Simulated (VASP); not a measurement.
# C₂H₂IF: screened Coulomb integrals of an active space by constrained RPA

C₂H₂IF, molecule in box, 6 atoms in the cell.

| Functional | Screened Coulomb integral, mean over all pairs of target states (eV) | Bare Coulomb integral, mean over all pairs (eV) | Screened exchange between different states, mean (eV) | Bare exchange between different states, mean (eV) | Time (s) |
|---|---|---|---|---|---|
| LDA | 5.98 | 8.32 | 0.23 | 0.34 | 2350 |
| PBE | 5.94 | 8.26 | 0.23 | 0.34 | 2158 |
| r2SCAN | 6.19 | 8.40 | 0.25 | 0.36 | 2013 |
| PBE0 | 6.13 | 7.85 | 0.21 | 0.30 | 2104 |

Limits: the molecule sits in a small periodic box, whose images bear on all the integrals, and no larger one was tried.

## Input of the first row

INCAR.step1:
```
SYSTEM = H2C2IF
  ALGO = Normal
  EDIFF = 1E-7
  ENCUT = 490
  GGA = CA
  ISMEAR = -1
  LASPH = .TRUE.
  LCHARG = .FALSE.
  LWAVE = .TRUE.
  NELM = 150
  PREC = Accurate
  SIGMA = 0.02
```

INCAR.step2, as INCAR.step1 but for:
```
- ALGO = Normal
- NELM = 150
+ ALGO = Exact
+ LOPTICS = .TRUE.
+ NBANDS = 132
+ NELM = 1
```

INCAR.step3:
```
SYSTEM = H2C2IF
  ALGO = CRPA
  ENCUT = 490
  ENCUTGW = 90
  GGA = CA
  ISMEAR = -1
  LASPH = .TRUE.
  LCHARG = .FALSE.
  LOCALIZED_BASIS = BLOCH
  LWAVE = .FALSE.
  NBANDS = 132
  NCRPA_BANDS = 12 13
  NTARGET_STATES = 12 13
  PREC = Accurate
  PRECFOCK = Fast
  SIGMA = 0.02
```

KPOINTS:
```
k-points
0
Gamma
  1 1 1
```

POSCAR:
```
H2C2IF
1.0
    7.7800000000      0.0000000000      0.0000000000
    0.0000000000      6.1300000000      0.0000000000
    0.0000000000      0.0000000000      8.1400000000
F C I H
1 2 1 2
Direct
    0.3430848300      0.4074714500      0.3073525800
    0.4109768700      0.4538988600      0.4538022100
    0.5717223600      0.5200326300      0.4670700200
    0.6787532100      0.5925285500      0.6926474200
    0.3212467900      0.4311093000      0.5541216300
    0.6548714700      0.5395106000      0.3616523300
```

Commands (each step's output is kept before the next begins):
```
cat potpaw_LDA.64/F_GW/POTCAR potpaw_LDA.64/C_GW/POTCAR potpaw_LDA.64/I_GW/POTCAR potpaw_LDA.64/H_GW/POTCAR > POTCAR
cp INCAR.step1 INCAR
mpirun -np 4 vasp_std > vasp.out
cp INCAR.step2 INCAR
mpirun -np 4 vasp_std > vasp.out
cp INCAR.step3 INCAR
mpirun -np 4 vasp_std > vasp.out
```

Changes of the last row against the first:
```
(all steps)
- GGA = CA
+ GGA = PE
+ LHFCALC = True
+ AEXX = 0.25
- cat potpaw_LDA.64/F_GW/POTCAR potpaw_LDA.64/C_GW/POTCAR potpaw_LDA.64/I_GW/POTCAR potpaw_LDA.64/H_GW/POTCAR > POTCAR
+ cat potpaw_PBE.64/F_GW/POTCAR potpaw_PBE.64/C_GW/POTCAR potpaw_PBE.64/I_GW/POTCAR potpaw_PBE.64/H_GW/POTCAR > POTCAR
```

VASP 6.6.1 took 2350 s on 4 cores (Intel Xeon Platinum 8488C (Sapphire Rapids)), a shared host.
